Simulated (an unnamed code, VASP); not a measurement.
# Cross-check of Ga8As7P between VASP and the unnamed code, part 2 of 2

One calculation is typed for both programs; each brings its own data sets. How far apart do they land? The cell is taken from a series of runs on this material, whose earlier steps may have relaxed, scaled, displaced or heated it; both programs get it as it stands.

VASP 6.6.1 and the unnamed code.

So far. Step 2 (VASP: single point, PBE, spin-orbit coupling): The run ends at a pressure of 3.35 GPa, with forces up to 0.037 eV/Å.

The structure was built from a prototype and need not be the compound's stable phase.

**3. The unnamed code: single point, PBE, spin-orbit coupling**

Level of this step: the unnamed code beside VASP: Kohn-Sham DFT, plane waves, PBE, spin-orbit coupling (unnamed code).

The unnamed code runs on its fully relativistic PAW (standard-fr) files.

The same cell, functional, mesh and smearing now go to the unnamed code, which takes its cutoff from its data sets.

input.yaml reads:

```yaml
crystal:
  lattice:
    - [0.0, -5.6283, -5.6283]
    - [5.6283, 5.6283, 0.0]
    - [5.6283, 0.0, 5.6283]
  atoms:
    - { symbol: Ga, position: [0.4923086744, -0.0025637752, -0.0025637752] }
    - { symbol: Ga, position: [0.4999357353, 0.5000642647, -0.0001927942] }
    - { symbol: Ga, position: [0.4999357353, -0.0001927942, 0.5000642647] }
    - { symbol: Ga, position: [0.4999357353, 0.5000642647, 0.5000642647] }
    - { symbol: Ga, position: [0.0025637752, -0.0025637752, -0.0025637752] }
    - { symbol: Ga, position: [0.0025637752, 0.5076913256, -0.0025637752] }
    - { symbol: Ga, position: [0.0025637752, -0.0025637752, 0.5076913256] }
    - { symbol: Ga, position: [0.0001927942, 0.5000642647, 0.5000642647] }
    - { symbol: As, position: [0.1245111736, 0.3745111736, 0.3745111736] }
    - { symbol: As, position: [0.1245111736, 0.8754888264, 0.3745111736] }
    - { symbol: As, position: [0.1245111736, 0.3745111736, 0.8754888264] }
    - { symbol: P, position: [0.125, 0.875, 0.875] }
    - { symbol: As, position: [0.625, 0.375, 0.375] }
    - { symbol: As, position: [0.6254888264, 0.8754888264, 0.3745111736] }
    - { symbol: As, position: [0.6254888264, 0.3745111736, 0.8754888264] }
    - { symbol: As, position: [0.6254888264, 0.8754888264, 0.8754888264] }
kpoints:
  mp_grid: { grid: [6, 6, 6] }
scf:
  occupations: { method: fermi_dirac, width: 0.05 }
  n_extra_bands: 38
hamiltonian:
  xc: pbe
  pseudopotentials: { kind: paw_fr }
output:
  forces: true
  stress: true
  eigenstates:
    kpoints:
      - [0.0, 0.0, 0.0]
      - [0.1, 0.0, -0.1]
      - [0.2, 0.0, -0.2]
      - [0.3, 0.0, -0.3]
      - [0.4, 0.0, -0.4]
      - [0.5, 0.0, -0.5]
      - [-0.4, 0.0, 0.4]
      - [-0.3, 0.0, 0.3]
      - [-0.2, 0.0, 0.2]
      - [-0.1, 0.0, 0.1]
      - [-0.0625, 0.125, 0.0625]
      - [-0.125, 0.25, 0.125]
      - [-0.1875, 0.375, 0.1875]
      - [-0.25, 0.5, 0.25]
      - [-0.325, -0.325, 0.0]
      - [-0.4, -0.4, 0.0]
      - [-0.475, -0.475, 0.0]
      - [0.45, 0.45, 0.0]
      - [0.375, 0.375, 0.0]
      - [0.3, 0.3, 0.0]
      - [0.225, 0.225, 0.0]
      - [0.15, 0.15, 0.0]
      - [0.075, 0.075, 0.0]
      - [0.0, 0.125, 0.0]
      - [0.0, 0.25, 0.0]
      - [0.0, 0.375, 0.0]
      - [0.0, 0.5, 0.0]
      - [0.0, -0.375, 0.0]
      - [0.0, -0.25, 0.0]
      - [0.0, -0.125, 0.0]
      - [0.16666667, -0.08333333, -0.08333333]
      - [0.33333333, -0.16666667, -0.16666667]
      - [0.5, -0.25, -0.25]
      - [-0.33333333, -0.33333333, -0.33333333]
      - [-0.16666667, -0.41666667, -0.41666667]
      - [0.0, 0.5, -0.5]
      - [0.0, 0.375, 0.375]
      - [0.0, 0.25, 0.25]
      - [0.0, 0.125, 0.125]
    e_range: [-9.0, 4.0]
    unfold: { supercell_matrix: [[-2, 0, 0], [0, 0, 2], [0, 2, 0]] }
magnetization:
  noncollinear: true
  spin_orbit: true
```

On the command line:

```bash
$ dft run input.yaml --threads 4 --pin off --max-ram 14336MiB --backend cpu --events-out ev --progress --plain --runs-dir out
```

Numbers of over 12 decimals in the logs are rounded to 6 here.

Output:

```text
scf.n_extra_bands = 38 over 214 filled bands (N_el = 214.0): the run solves 252 bands
Engine: dft, aarch64-unknown-linux-gnu
Pseudopotentials: kind: paw_fr
Pseudopotential: Ga, paw_fr, valence charge 13, recommended cutoff 420 eV (normal), Ga.paw#standard-fr
Pseudopotential: As, paw_fr, valence charge 15, recommended cutoff 420 eV (normal), As.paw#standard-fr
Pseudopotential: P, paw_fr, valence charge 5, recommended cutoff 420 eV (normal), P.paw#standard-fr
Functional definition: PBE
  parameter kappa = 0.804
  parameter beta = 0.066725
  exchange = pbe_x(kappa = kappa, mu = beta*pi^2/3)
  correlation = pbe_c(beta = beta)
non-collinear run that drives no moment, with spin-orbit: no starting moment large enough to seed its density (crystal.atoms[].spin), no starting occupations that ask for one, no magnetisation constraint and no magnetic field, so the semilocal B_xc is pinned to zero
Crystal: 16 atoms, lattice volume = 356.584 Å³
Basis set: ecut = 420 eV, 6879 PW (Γ), exchange–correlation on 108×108×108 points (8 copies of the dense FFT grid, shifted against one another)
Bands: 252, of which v1, the nominal top of the filled ones, is band 214 counted from 1 (213 counted from 0)
Symmetry: 24 space group operations + 24 with time reversal
Magnetic group: BNS 216.75 (UNI 1577), of the structure as read, at distance tolerance 7.1e-5 Å
k-points: 16 of 216 (time reversal used)
Projection manifold: j_resolved (fully-relativistic pseudo-atomic orbitals)
Non-local potential: Ga, projectors of the file, l = 0: 2, l = 1: 4, l = 2: 6, l = 3: 2
Non-local potential: As, projectors of the file, l = 0: 2, l = 1: 4, l = 2: 6, l = 3: 2
Non-local potential: P, projectors of the file, l = 0: 2, l = 1: 4, l = 2: 4
PAW form: soft (Blöchl's): semilocal exchange-correlation on the pseudo side does not see the compensation charge
PAW one-centre angular grid: Ga, 590 points (default); XC on 64 Gauss nodes
PAW one-centre angular grid: As, 590 points (default); XC on 64 Gauss nodes
PAW one-centre angular grid: P, 110 points (default); XC on 64 Gauss nodes
Initial density: superposition of atomic densities (chi_scale 0.1, normalization cell, long waves kept (reshape's long-wave potential 0.02 eV rms))
Initial wavefunctions: pseudopotential atomic-orbital guess
Functional: x = pbe(κ = 0.804, μ = 0.219515), c = pbe(β = 0.066725)
SCF iter   1: F=—  HF=-65020.572180 eV  |F-HF|=—  |Δ(HF+E_count)|=         —  Δρ=3.91e-2  dr2=3.74e0  dr2_m=0.00e0 (ungated)  ethr=3.10e-3  |M|=0.00e0 ∫|m|=0.00e0 μB  |m|>n=0.0e0 m-floor=0.0e0 τ_xc=0.0e0  β_m=0.30  ⟨swp⟩=7.4  Hψ=18527  notcnv=0  defer=12
preconditioner: auto → Resta (q_TF=auto, 2.506 Å⁻¹)  ε∞=3.7  [insulator: Δε(μ)=0.494 eV  Ē_g=14.367 eV  σ=0.050 eV  W_gap=0.98  n_scr=112 (ndim 8)  ℏωp=23.6 eV  f_vac=0.000  D(μ)=0.00/eV (n_scr^D=0)  ε∞_Penn≈3.7]
spin=Noncollinear: Resta preconditioning applied to the charge; magnetization (m_x, m_y, m_z) channels mix plain (no charge-response kernel on spin).
SCF iter   2: F=—  HF=-65020.230098 eV  |F-HF|=—  |Δ(HF+E_count)|=   3.42e-1  Δρ=2.84e-2  dr2=2.07e0  dr2_m=0.00e0 (ungated)  ethr=1.75e-3  |M|=0.00e0 ∫|m|=0.00e0 μB  |m|>n=0.0e0 m-floor=0.0e0 τ_xc=0.0e0  β_m=0.65  ⟨swp⟩=1.9  Hψ=4750  notcnv=0  defer=277
SCF iter   3: F=—  HF=-65019.902579 eV  |F-HF|=—  |Δ(HF+E_count)|=   3.28e-1  Δρ=4.11e-3  dr2=7.29e-2  dr2_m=0.00e0 (ungated)  ethr=9.69e-4  |M|=0.00e0 ∫|m|=0.00e0 μB  |m|>n=0.0e0 m-floor=0.0e0 τ_xc=0.0e0  β_m=0.60  ⟨swp⟩=2.6  Hψ=4513  notcnv=0  defer=444
SCF iter   4: F=—  HF=-65019.879758 eV  |F-HF|=—  |Δ(HF+E_count)|=   2.28e-2  Δρ=2.11e-3  dr2=1.52e-2  dr2_m=0.00e0 (ungated)  ethr=3.41e-5  |M|=0.00e0 ∫|m|=0.00e0 μB  |m|>n=0.0e0 m-floor=0.0e0 τ_xc=0.0e0  β_m=0.65  ⟨swp⟩=2.0  Hψ=6056  notcnv=0  defer=444
SCF iter   5: F=—  HF=-65019.888978 eV  |F-HF|=—  |Δ(HF+E_count)|=   9.22e-3  Δρ=9.11e-4  dr2=2.99e-3  dr2_m=0.00e0 (ungated)  ethr=7.13e-6  |M|=0.00e0 ∫|m|=0.00e0 μB  |m|>n=0.0e0 m-floor=0.0e0 τ_xc=0.0e0  β_m=0.82  ⟨swp⟩=2.0  Hψ=5777  notcnv=0  defer=444
SCF iter   6: F=—  HF=-65019.893275 eV  |F-HF|=—  |Δ(HF+E_count)|=   4.30e-3  Δρ=1.26e-4  dr2=5.65e-5  dr2_m=0.00e0 (ungated)  ethr=1.40e-6  |M|=0.00e0 ∫|m|=0.00e0 μB  |m|>n=0.0e0 m-floor=0.0e0 τ_xc=0.0e0  β_m=0.90  ⟨swp⟩=2.0  Hψ=4614  notcnv=0  defer=444
SCF iter   7: F=—  HF=-65019.893427 eV  |F-HF|=—  |Δ(HF+E_count)|=   1.52e-4  Δρ=3.87e-5  dr2=6.58e-6  dr2_m=0.00e0 (ungated)  ethr=2.64e-8  |M|=0.00e0 ∫|m|=0.00e0 μB  |m|>n=0.0e0 m-floor=0.0e0 τ_xc=0.0e0  β_m=0.76  ⟨swp⟩=3.0  Hψ=7986  notcnv=0  defer=444
SCF iter   8: F=—  HF=-65019.893428 eV  |F-HF|=—  |Δ(HF+E_count)|=   7.40e-7  Δρ=1.09e-5  dr2=3.72e-7  dr2_m=0.00e0 (ungated)  ethr=3.07e-9  |M|=0.00e0 ∫|m|=0.00e0 μB  |m|>n=0.0e0 m-floor=0.0e0 τ_xc=0.0e0  β_m=0.86  ⟨swp⟩=2.1  Hψ=7016  notcnv=0  defer=444
[...]
k-point 1: bands = [... 210 lower, 7.8683, 7.8683, 8.0657, 8.0674, 9.1862, 9.1862, 9.5040, 9.5040, ... 34 higher]
  k-point 2: bands = [... 210 lower, 7.6002, 7.6002, 7.8003, 7.8034, 9.3449, 9.3449, 9.7766, 9.7766, ... 34 higher]
  k-point 15: bands = [... 210 lower, 6.8963, 6.9138, 6.9542, 6.9658, 10.5046, 10.5285, 10.6744, 10.7038, ... 34 higher]
```

Wall time 18 min (4 threads of Arm Neoverse V1, shared host); peak memory 6.8 GiB.

The column dr2 measures how far the density is from self-consistency, as an energy; F and HF (Harris–Foulkes) agree once it is small.

The run ends at a pressure of 3.18 GPa, with forces up to 0.037 eV/Å.

**4. Side by side**

Known differences besides the potentials themselves: spin-orbit coupling enters by fully relativistic files in the unnamed code and inside the spheres in VASP; the data sets hold 214 valence electrons in the unnamed code (on its fully relativistic PAW (standard-fr) files) and 144 in VASP; the cutoff is 420 eV in the unnamed code and 500 eV in VASP. Total energies have different zeros and are not compared.

Both answers:

```
              quantity  unnamed  VASP  difference
        pressure (GPa)    3.18   3.35       -0.17
gap on the k mesh (eV)   0.545  0.548      -0.003
```

The largest component of a force difference here is 9 meV/Å. A gap on the mesh is an upper bound, since the band edges may lie between its points.

**5. What came out**

```yaml
difference_in_gap_on_the_k_mesh_single_point_pbe_spin_orbit_coupling: -0.0028 eV
```

**Reading.** The difference in gap on the k mesh is -0.0028 eV (single point, PBE, spin-orbit coupling), within the 0.08 eV picked in this series as the mark of a large difference. The data sets hold unlike numbers of valence electrons (214 in the unnamed code and 144 in VASP), so part of the differences may come from the potentials. Such differences can come from data sets, numerical settings and the points named under the comparisons, not from the functional's error against experiment.

[Lines on the potential files, build, host, timing and source positions are cut from VASP's logs without a mark.]

[Logs are printed without paths, hosts, clocks, repeated set-up lines and the standing remarks that a program may print on its own settings, such as how far it seeks lower states.]

[Hosts, paths, dates, database ids (printed as entryN), source tags and the programs' standing remarks are cut or masked in the printed files.]

[VASP runs that did not converge can be left out without a line of their own.]
